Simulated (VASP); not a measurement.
# Li₁₂H: convergence, harmonic vibrations of an adsorbate

Li₁₂H, slab, 13 atoms in the cell. PBE, harmonic vibrations; PAW potentials Li_sv, H (PBE set). VASP 6.6.1.

Wanted: frequencies followed through the series within 15 cm⁻¹.

Atoms left free: the adsorbate.

The series start from Electronic threshold EDIFF (eV): 1e-6; Force threshold of the relaxation (eV/Å): -0.02; Displacement POTIM (Å): 0.015; Displacements per direction (NFREE): 2. Each series keeps the choices made before it, and each single choice may use up half of a tolerance. Times cover all steps of a run.

## Electronic threshold EDIFF (eV)

| Electronic threshold EDIFF (eV) | Frequencies followed through the series, largest deviation (cm⁻¹) | Time (s) |
|---|---|---|
| 0.0001 | 7 | 645 |
| 1e-5 | 3 | 662 |
| 1e-6 | 2 | 652 |
| 1e-7 (reference) | 0 | 759 |

Chosen: 0.0001, the loosest value from which every tighter one stays within half of the tolerance.

## Force threshold of the relaxation (eV/Å)

| Force threshold of the relaxation (eV/Å) | Frequencies followed through the series, largest deviation (cm⁻¹) | Time (s) |
|---|---|---|
| -0.1 | 19 | 654 |
| -0.05 | 9 | 656 |
| -0.02 | 8 | 645 |
| -0.01 (reference) | 0 | 798 |

Chosen: -0.01; the next looser run is off by more than half of the tolerance, so convergence isn't shown beyond this value.

## Displacement POTIM (Å)

| Displacement POTIM (Å) | Frequencies followed through the series, largest deviation (cm⁻¹) | Time (s) |
|---|---|---|
| 0.015 | 0 | 798 |
| 0.005 | 69 | 770 |
| 0.04 | 8 | 807 |

Chosen: 0.015; no other choice that stays within half of the tolerance saves 30 % of the time.

## Displacements per direction (NFREE)

| Displacements per direction (NFREE) | Frequencies followed through the series, largest deviation (cm⁻¹) | Time (s) |
|---|---|---|
| 1 | 19 | 756 |
| 2 | 7 | 798 |
| 4 (reference) | 0 | 846 |

Chosen: 2.

## All choices together

| Input | Frequencies followed through the series, largest deviation (cm⁻¹) | Time (s) |
|---|---|---|
| program defaults (naive) | 20 | 608 |
| chosen settings | 7 | 798 |
| reference settings throughout | 0 | 1062 |

The chosen settings stay within the tolerance of the reference run, but the reference itself isn't shown to be converged in: Force threshold of the relaxation (eV/Å).

Values of the reference run: Frequencies followed through the series: 871.8, 871.7, 716.6 cm⁻¹.

## The input

INCAR.step1:
```
  ALGO = Normal
  EDIFF = 1E-7
  EDIFFG = -0.01
  ENCUT = 500
  IBRION = 2
  ISIF = 2
  ISMEAR = 1
  KPAR = 2
  LASPH = T
  LCHARG = F
  LREAL = F
  LWAVE = F
  NELM = 100
  NSW = 100
  POTIM = 0.5
  PREC = Accurate
  SIGMA = 0.1
```

INCAR.step2:
```
  ALGO = Normal
  EDIFF = 1E-4
  ENCUT = 500
  IBRION = 5
  ISMEAR = 1
  KPAR = 2
  LASPH = T
  LCHARG = F
  LREAL = F
  LWAVE = F
  NELM = 100
  NFREE = 2
  NSW = 1
  POTIM = 0.015
  PREC = Accurate
  SIGMA = 0.1
```

KPOINTS:
```
k-points
0
Gamma
  3 3 1
```

POSCAR.step1:
```
Li12H
1.0
    6.2281965287      0.0000000000      0.0000000000
    3.1140982643      5.3937764136      0.0000000000
    0.0000000000      0.0000000000     20.2553011710
Li H
12 1
Selective dynamics
Direct
    0.1666666667      0.1666666667      0.2962187503  F F F
    0.6666666667      0.1666666667      0.2962187503  F F F
    0.1666666667      0.6666666667      0.2962187503  F F F
    0.6666666667      0.6666666667      0.2962187503  F F F
   -0.1666666667      0.3333333333      0.4217488801  T T T
    0.3333333333      0.3333333333      0.4217488801  T T T
   -0.1666666667      0.8333333333      0.4217488801  T T T
    0.3333333333      0.8333333333      0.4217488801  T T T
    0.0000000000      0.0000000000      0.5472790099  T T T
    0.5000000000      0.0000000000      0.5472790099  T T T
    0.0000000000      0.5000000000      0.5472790099  T T T
    0.5000000000      0.5000000000      0.5472790099  T T T
    0.1666666667      0.1666666667      0.5719639058  T T T
```

POSCAR.step2:
```
Li12H
1.0
    6.2281965287      0.0000000000      0.0000000000
    3.1140982643      5.3937764136      0.0000000000
    0.0000000000      0.0000000000     20.2553011710
Li H
12 1
Selective dynamics
Direct
    0.1666666667      0.1666666667      0.2962187503  F F F
    0.6666666667      0.1666666667      0.2962187503  F F F
    0.1666666667      0.6666666667      0.2962187503  F F F
    0.6666666667      0.6666666667      0.2962187503  F F F
    0.8401939285      0.3299030357      0.4097090585  F F F
    0.3299030357      0.3299030357      0.4097090585  F F F
    0.8333333333      0.8333333333      0.4246021574  F F F
    0.3299030357      0.8401939285      0.4097090585  F F F
    0.0169511640      0.0169511640      0.5370857645  F F F
    0.4660976720      0.0169511640      0.5370857645  F F F
    0.0169511640      0.4660976720      0.5370857645  F F F
    0.5000000000      0.5000000000      0.5188342359  F F F
    0.1666666667      0.1666666667      0.5774235883  T T T
```

Commands (each step's output is kept before the next begins):
```
cat potpaw_PBE.64/Li_sv/POTCAR potpaw_PBE.64/H/POTCAR > POTCAR
cp INCAR.step1 INCAR
cp POSCAR.step1 POSCAR
mpirun -np 4 vasp_std > vasp.out
# POSCAR: the relaxed cell, only the named atoms free
cp INCAR.step2 INCAR
cp POSCAR.step2 POSCAR
mpirun -np 4 vasp_std > vasp.out
```

Limits: the slab is thin and the surface cell small, so the value carries both errors.

The chosen input took VASP 6.6.1 798 s on 4 cores (Intel Xeon Platinum 8488C (Sapphire Rapids)), a shared host.

## An input that fails: forces noisier than the displacements they should show

It runs to its end, but against the unchanged starting input it is off by 62 cm⁻¹ in the frequencies followed through the series.

Changes against the starting input:
```
(step 2)
- EDIFF = 1e-06
+ EDIFF = 0.01
```
